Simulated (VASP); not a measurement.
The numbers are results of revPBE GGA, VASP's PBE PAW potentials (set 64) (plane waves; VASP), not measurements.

The input files of a VASP run:

POSCAR:
```
GaCuSe2
5.6029440
 -0.5042816776   0.5042816776   1.0000000000
  0.5042816776  -0.5042816776   1.0000000000
  0.5042816776   0.5042816776  -1.0000000000
Ga Cu Se
2 2 4
Direct
  0.2500000000   0.7500000000   0.5000000000
  0.5000000000   0.5000000000   0.0000000000
  0.7500000000   0.2500000000   0.5000000000
  0.0000000000   0.0000000000   0.0000000000
  0.1212200000   0.1250000000   0.4962200000
  0.8750000000   0.3712200000   0.9962200000
  0.6287800000   0.6250000000   0.5037800000
  0.3750000000   0.8787800000   0.0037800000
```

KPOINTS:
```
Automatic mesh
0
Gamma
 16 16 16
0 0 0
```

**INCAR**
```
NELM  =  100
LMAXMIX  =  4   ! l cut-off of mixed one-centre charges
GGA  =  RE   ! revPBE
SYSTEM  =  GaCuSe2
LCHARG  =  .FALSE.
LASPH  =  .TRUE.   ! aspherical one-centre terms
ISIF  =  2
ENCUT  =  300
SIGMA  =  0.136
EDIFF  =  1E-6   ! SCF stop (eV)
ALGO  =  Normal   ! blocked Davidson
ISMEAR  =  0   ! Gaussian
LWAVE  =  .FALSE.
LREAL  =  .FALSE.   ! projection in real space or not
PREC  =  Accurate
```

POTCAR, in this order: Ga_d Cu Se (PBE.64 set). Program: vasp_std.

The resulting files:

OUTCAR:
```
 ion  position               nearest neighbor table
   1  0.250  0.750  0.500-   8 2.45   5 2.45   7 2.45   6 2.45
   2  0.500  0.500  0.000-   7 2.45   6 2.45   8 2.45   5 2.45
   3  0.750  0.250  0.500-   5 2.43   7 2.43   6 2.43   8 2.43
   4  0.000  0.000  0.000-   6 2.43   8 2.43   7 2.43   5 2.43
   5  0.121  0.125  0.496-   3 2.43   4 2.43   1 2.45   2 2.45
   6  0.875  0.371  0.996-   4 2.43   3 2.43   2 2.45   1 2.45
   7  0.629  0.625  0.504-   3 2.43   4 2.43   1 2.45   2 2.45
   8  0.375  0.879  0.004-   4 2.43   3 2.43   2 2.45   1 2.45
  LATTYP: Found a body centered tetragonal cell.
 ALAT       =     5.6509240000
 C/A-ratio  =     1.9830187063
 Subroutine PRICEL returns:
 Original cell was already a primitive cell.
 Subroutine GETGRP returns: Found  8 space group operations
The static configuration has the point symmetry S_4 .
 The point group associated with its full space group is D_2d.
The dynamic configuration has the point symmetry S_4 .
 Subroutine INISYM returns: Found  8 space group operations
 Subroutine IBZKPT returns following result:
 Found    349 irreducible k-points:

 Following reciprocal coordinates:
            Coordinates               Weight
  0.000000  0.000000  0.000000      1.000000
...
```

**OSZICAR**
```
       N       E                     dE             d eps       ncg     rms          rms(c)
DAV:   1     0.581650736994E+03    0.58165E+03   -0.23061E+04 30349   0.154E+03
DAV:   2     0.640945625036E+02   -0.51756E+03   -0.50383E+03 31080   0.430E+02
DAV:   3    -0.240579647651E+02   -0.88153E+02   -0.85948E+02 38781   0.170E+02
DAV:   4    -0.298107036338E+02   -0.57527E+01   -0.56837E+01 40251   0.432E+01
DAV:   5    -0.300233020573E+02   -0.21260E+00   -0.21202E+00 41996   0.864E+00    0.114E+01
DAV:   6    -0.301035456089E+02   -0.80244E-01   -0.29327E+01 42355   0.789E+01    0.856E+00
DAV:   7    -0.284987883791E+02    0.16048E+01   -0.70493E+00 39214   0.606E+01    0.376E+00
DAV:   8    -0.287138419551E+02   -0.21505E+00   -0.32880E+00 45849   0.192E+01    0.296E+00
DAV:   9    -0.286103422156E+02    0.10350E+00   -0.97899E-01 42793   0.156E+01    0.489E-01
DAV:  10    -0.286132679841E+02   -0.29258E-02   -0.63496E-02 42140   0.376E+00    0.171E-01
DAV:  11    -0.286152197636E+02   -0.19518E-02   -0.13062E-02 45718   0.141E+00    0.150E-01
DAV:  12    -0.286149736783E+02    0.24609E-03   -0.23793E-03 43428   0.843E-01    0.293E-02
DAV:  13    -0.286150525044E+02   -0.78826E-04   -0.43138E-04 37214   0.109E-01    0.995E-03
DAV:  14    -0.286150704216E+02   -0.17917E-04   -0.48146E-05 41924   0.725E-02    0.139E-02
DAV:  15    -0.286150670309E+02    0.33908E-05   -0.18092E-05 36765   0.755E-02    0.370E-03
DAV:  16    -0.286150687227E+02   -0.16918E-05   -0.76458E-06 34875   0.149E-02    0.196E-03
DAV:  17    -0.286150687860E+02   -0.63266E-07   -0.31387E-07 19551   0.461E-03
   1 F= -.28615069E+02 E0= -.28615020E+02  d E =-.967710E-04
```

File OUTCAR:
```
------------------------ aborting loop because EDIFF is reached ----------------------------------------
  FORCE on cell =-STRESS in cart. coord.  units (eV):
  Direction    XX          YY          ZZ          XY          YZ          ZX
  --------------------------------------------------------------------------------------
  Total        2.4488161      2.4488161      2.3778209      0.0000000      0.0000000      0.0000000
  in kB       21.9286324     21.9286324     21.2928847      0.0000000      0.0000000      0.0000000
  external PRESSURE =      21.7167165 kB  Pullay stress =       0.0000000 kB
  volume of cell :      178.92
      direct lattice vectors                 reciprocal lattice vectors
    -2.825462000  2.825462000  5.602944000     0.000000000  0.176962210  0.089238800
     2.825462000 -2.825462000  5.602944000     0.176962210  0.000000000  0.089238800
     2.825462000  2.825462000 -5.602944000     0.176962210  0.176962210  0.000000000
 POSITION                                       TOTAL-FORCE (eV/Angst)
 -----------------------------------------------------------------------------------
      2.82546      0.00000      2.80147         0.000000      0.000000     -0.000000
      0.00000      0.00000      5.60294        -0.000000      0.000000      0.000000
      0.00000      2.82546      2.80147        -0.000000      0.000000     -0.000000
      0.00000      0.00000      0.00000         0.000000      0.000000      0.000000
      1.41273      1.39137     -1.40074         0.000000     -0.084389      0.000000
      1.39137      4.23819      1.40074        -0.084389      0.000000      0.000000
      1.41273      1.43409      4.20221        -0.000000      0.084389     -0.000000
      1.43409     -1.41273      7.00368         0.084389      0.000000     -0.000000
 -----------------------------------------------------------------------------------
    total drift:                                0.000012      0.000012      0.000017
  FREE ENERGIE OF THE ION-ELECTRON SYSTEM (eV)
  ---------------------------------------------------
  free  energy   TOTEN  =       -28.6150687860 eV

  energy  without entropy=      -28.6149720150  energy(sigma->0) =      -28.61502040
```
(Selected blocks of OUTCAR.)

### OUTCAR
```
 val. band max:        4.0371933947   @ k =   0.0000   0.0000   0.0000

 cond. band min:       4.3284187129   @ k =  -0.0625  -0.0625   0.0625


 Fermi energy:         4.0497161592

 k-point     1 :       0.0000    0.0000    0.0000
  band No.  band energies     occupation
      1     -11.6325      2.00000
      2     -11.6314      2.00000
      3     -11.6314      2.00000
      4     -11.4998      2.00000
      5     -11.4858      2.00000
      6     -11.4858      2.00000
      7     -11.4458      2.00000
      8     -11.4391      2.00000
      9     -11.4380      2.00000
     10     -11.4263      2.00000
     11     -10.5376      2.00000
     12      -9.0394      2.00000
     13      -9.0394      2.00000
     14      -9.0372      2.00000
     15      -3.6566      2.00000
     16      -2.3447      2.00000
     17      -0.9971      2.00000
     18      -0.6073      2.00000
     19      -0.5744      2.00000
     20      -0.2474      2.00000
     21      -0.2474      2.00000
     22       0.4336      2.00000
     23       0.4336      2.00000
     24       0.7587      2.00000
     25       0.7587      2.00000
     26       0.8123      2.00000
     27       1.8466      2.00000
     28       1.8993      2.00000
     29       1.9764      2.00000
     30       2.2476      2.00000
     31       2.3003      2.00000
     32       2.3003      2.00000
     33       2.3933      2.00000
     34       3.7801      1.99495
     35       3.7801      1.99495
     36       3.8798      1.92270
     37       4.0372      1.10361
     38       5.9121      0.00000
     39       6.1028      0.00000
     40       7.8344      0.00000
     41       7.8344      0.00000
     42       8.1984      0.00000
     43       8.6952      0.00000

 k-point     2 :       0.0625    0.0000    0.0000
  band No.  band energies     occupation
      1     -11.6330      2.00000
      2     -11.6314      2.00000
      3     -11.6308      2.00000
      4     -11.5004      2.00000
      5     -11.4871      2.00000
...
```

At this cut-off the stress carries a Pulay error, which pulls relaxed volumes low.

The printed "val. band max" and "cond. band min" don't bound the gap. Band 37 at Γ (4.0372 eV) is the bottom of the conduction band, which the wide smearing partly fills, so it is taken for a valence state. The valence band's top at Γ is band 36 (3.8798 eV).

The structure comes from a computed database's GaCuSe2 entry; how it stands against other phases isn't given here. The cell was not relaxed at this level. The run is one of a series of settings (KPOINTS 16×16×16 Γ-centred mesh against the base run), some of them coarse on purpose.
